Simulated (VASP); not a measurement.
Method: PBE GGA, VASP's PBE PAW potentials (set 64) (plane waves; VASP).

Input for VASP

### POSCAR
```
CdSe
1
    1.8592311498    -3.2202589976    -0.0000000000
    1.8592311498     3.2202589976     0.0000000000
    0.0000000000     0.0000000000     7.1056995898
Cd Se
2 2
Direct
  0.6666670000   0.3333330000   0.5206249590
  0.3333330000   0.6666670000   0.0206249590
  0.6666670000   0.3333330000   0.8553750410
  0.3333330000   0.6666670000   0.3553750410
```

### INCAR
```
ISMEAR=0   # Gaussian
ENCUT=500   # plane-wave cut-off (eV)
LCHARG=F
LMAXMIX=4   # l cut-off of mixed one-centre charges
IBRION=2   # conjugate gradients
SIGMA=0.05
ALGO=Normal   # blocked Davidson
NSW=40   # most ionic steps
EDIFFG=-0.02   # ionic stop
PREC=Accurate
LWAVE=F
LASPH=T
PSTRESS=300   # kbar
GGA=PE
EDIFF=1E-6   # SCF stop (eV)
NELM=100
ISIF=3
LREAL=F   # projection in real space or not
SYSTEM=CdSe
```

**KPOINTS**
```
kpoints
0
G
7 7 3
```

POTCAR, in this order: Cd Se (PBE.64 set). Program: vasp_std.

The run wrote:

OSZICAR:
```
       N       E                     dE             d eps       ncg     rms          rms(c)
DAV:   1     0.260551985742E+03    0.26055E+03   -0.17912E+04   704   0.150E+03
DAV:   2     0.311381071757E+01   -0.25744E+03   -0.25149E+03   776   0.371E+02
DAV:   3    -0.922850656599E+01   -0.12342E+02   -0.12311E+02   860   0.823E+01
DAV:   4    -0.932004664335E+01   -0.91540E-01   -0.91504E-01   776   0.674E+00
DAV:   5    -0.932070596867E+01   -0.65933E-03   -0.65919E-03   854   0.518E-01    0.164E+01
DAV:   6    -0.850556001815E+01    0.81515E+00   -0.17249E+00   910   0.166E+01    0.116E+01
DAV:   7    -0.846610579832E+01    0.39454E-01   -0.12817E+00   788   0.717E+00    0.187E+00
DAV:   8    -0.843567543510E+01    0.30430E-01   -0.22015E-01   740   0.562E+00    0.702E-01
DAV:   9    -0.843548716513E+01    0.18827E-03   -0.24196E-02   836   0.162E+00    0.274E-01
DAV:  10    -0.843553535454E+01   -0.48189E-04   -0.98423E-04   758   0.420E-01    0.789E-02
DAV:  11    -0.843556441562E+01   -0.29061E-04   -0.11876E-04   794   0.956E-02    0.231E-02
DAV:  12    -0.843557544095E+01   -0.11025E-04   -0.18207E-05   788   0.305E-02    0.127E-02
DAV:  13    -0.843557538931E+01    0.51639E-07   -0.57512E-06   686   0.205E-02
   1 F= 0.74964761E+01 E0= 0.74964761E+01  d E =0.749648E+01
       N       E                     dE             d eps       ncg     rms          rms(c)
DAV:   1    -0.846975575395E+01   -0.34180E-01   -0.49331E-02   794   0.233E+00    0.282E-01
DAV:   2    -0.846836621707E+01    0.13895E-02   -0.41098E-03   782   0.900E-01    0.136E-01
DAV:   3    -0.846818472360E+01    0.18149E-03   -0.38487E-04   866   0.176E-01    0.110E-01
DAV:   4    -0.846812402993E+01    0.60694E-04   -0.88576E-05   716   0.811E-02    0.143E-02
DAV:   5    -0.846811969748E+01    0.43324E-05   -0.23706E-05   848   0.680E-02    0.892E-03
DAV:   6    -0.846811943040E+01    0.26708E-06   -0.29709E-06   582   0.145E-02
   2 F= 0.74964950E+01 E0= 0.74964950E+01  d E =0.189144E-04
       N       E                     dE             d eps       ncg     rms          rms(c)
DAV:   1    -0.845109634601E+01    0.17023E-01   -0.14348E-02   788   0.125E+00    0.152E-01
DAV:   2    -0.845068304308E+01    0.41330E-03   -0.12079E-03   782   0.488E-01    0.731E-02
DAV:   3    -0.845063337233E+01    0.49671E-04   -0.11419E-04   854   0.955E-02    0.590E-02
DAV:   4    -0.845062373869E+01    0.96336E-05   -0.25905E-05   716   0.444E-02    0.767E-03
DAV:   5    -0.845062301035E+01    0.72834E-06   -0.70437E-06   776   0.373E-02
   3 F= 0.74964188E+01 E0= 0.74964189E+01  d E =-.572088E-04
```

File OUTCAR:
```
------------------------ aborting loop because EDIFF is reached ----------------------------------------
  FORCE on cell =-STRESS in cart. coord.  units (eV):
  Direction    XX          YY          ZZ          XY          YZ          ZX
  --------------------------------------------------------------------------------------
  Total       15.8974521     15.8971753     15.9497819      0.0000000      0.0000000      0.0000000
  in kB      299.0671040    299.0618968    300.0515461      0.0000000      0.0000000      0.0000000
  external PRESSURE =      -0.6064844 kB  Pullay stress =     300.0000000 kB
  volume of cell :       85.17
      direct lattice vectors                 reciprocal lattice vectors
     1.859401029 -3.220549017  0.000000000     0.268903799 -0.155253032  0.000000000
     1.859401029  3.220549017  0.000000000     0.268903799  0.155253032  0.000000000
     0.000000000  0.000000000  7.111095080    -0.000000000  0.000000000  0.140625317
  FREE ENERGIE OF THE ION-ELECTRON SYSTEM (eV)
  ---------------------------------------------------
  free  energy   TOTEN  =        -8.4506230104 eV

  energy  without entropy=       -8.4506229980  energy(sigma->0) =       -8.45062300
  enthalpy is  TOTEN    =         7.4964188456 eV   P V=       15.9470418560

 reached required accuracy - stopping structural energy minimisation
```
(Selected blocks of OUTCAR.)

File CONTCAR:
```
CdSe
   1.00000000000000
     1.8594010294793262   -3.2205490170459448    0.0000000000000000
     1.8594010294793262    3.2205490170459448    0.0000000000000000
     0.0000000000000000    0.0000000000000000    7.1110950804680186
  Cd              Se
     2     2
Direct
     0.6666669999999968    0.3333330000000032    0.5206614383853256
     0.3333330000000032    0.6666669999999968    0.0206614383853256
     0.6666669999999968    0.3333330000000032    0.8553385616146791
     0.3333330000000032    0.6666669999999968    0.3553385616146791
```

The compound is CdSe in the wurtzite structure. This run relaxes it under an external pressure of 30 GPa. The cell is hypothetical there, since CdSe already leaves wurtzite for the rocksalt structure at much lower pressure. Symmetry was kept, so distortions that lower it aren't found.
